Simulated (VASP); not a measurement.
A hop in Mo (bcc): Mo adatom between hollow sites of the close-packed face, in a supercell of 28 atoms. Nudged elastic band with 3 images between relaxed ends, without a climbing image, so the barrier is a lower bound. Computed with PBE GGA, VASP's PBE PAW potentials (set 64) (plane waves; VASP). Run with PREC = Normal, LREAL = Auto, ISYM = 0, 400 eV cut-off, 2×2×1 Monkhorst-Pack mesh, first-order Methfessel-Paxton smearing of 0.10 eV, potentials Mo.

The cell holds a wide vacuum, so values per volume refer to the whole cell.

First end (POSCAR):

```
Mo28
1.0
     9.454250    0.000000    0.000000
     4.727125    6.685165    0.000000
     0.000000    0.000000   20.691462
Mo
28
Direct
     0.999894    0.999434    0.449712
     0.333809    0.999471    0.449727
     0.666188    0.000930    0.449975
     0.998545    0.336260    0.452602
     0.332564    0.336059    0.451174
     0.664851    0.336052    0.451172
     0.997306    0.673039    0.449762
     0.331090    0.671137    0.450214
     0.663056    0.673080    0.449762
     0.834989    0.336300    0.553598
     0.162030    0.336129    0.553578
     0.498685    0.335860    0.551202
     0.830621    0.671859    0.554507
     0.163451    0.670712    0.553095
     0.498983    0.670668    0.553072
     0.833484    0.001756    0.552986
     0.166107    0.000914    0.554578
     0.497864    0.001758    0.553018
     0.004062    0.992800    0.658284
     0.336614    0.992778    0.658308
     0.661628    0.009915    0.662830
     0.998869    0.335899    0.655435
     0.332214    0.336387    0.658115
     0.664960    0.336408    0.658097
     0.993131    0.679871    0.657962
     0.334973    0.663449    0.662908
     0.660425    0.679861    0.658015
     0.497938    0.337880    0.744084
```

Last end:

```
Mo28
1.0
     9.454250    0.000000    0.000000
     4.727125    6.685165    0.000000
     0.000000    0.000000   20.691462
Mo
28
Direct
     0.997239    1.006368    0.449724
     0.331079    1.004479    0.450137
     0.663083    0.006331    0.449725
     0.999980    0.332784    0.449823
     0.333999    0.332806    0.449830
     0.666029    0.334739    0.450109
     0.998426    0.669656    0.452652
     0.332202    0.669722    0.451156
     0.664775    0.669577    0.451165
     0.833607    0.335169    0.553098
     0.166349    0.334185    0.554569
     0.498122    0.335069    0.553036
     0.835028    0.669641    0.553605
     0.161938    0.669755    0.553585
     0.498517    0.669641    0.551171
     0.830753    0.005158    0.554526
     0.163375    0.004256    0.553109
     0.499022    0.004146    0.553073
    -0.007213    1.013467    0.658095
     0.334952    0.996447    0.662785
     0.660484    0.013432    0.658068
     1.004128    0.325927    0.658208
     0.336758    0.325760    0.658166
     0.661863    0.343074    0.662832
     0.998599    0.669456    0.655417
     0.331888    0.669746    0.658023
     0.664800    0.669745    0.658061
     0.498551    0.669464    0.744024
```

**Question.** Predict the energy profile and the barrier.

**Answer.** 
```tsv
image	path length (Å)	E − E(first end) (eV)
0	0.00	0.000
1	0.72	0.285
2	1.44	0.548
3	2.16	0.278
4	2.88	0.000
```
The highest image is number 2 (counting the first end as 0), 1.44 Å along the path. The barrier is 0.55 eV forward and 0.55 eV back; the ends differ by 0.00 eV.

The cell is a thin slab with vacuum, built from Mo (bcc): Mo adatom between hollow sites of the close-packed face.
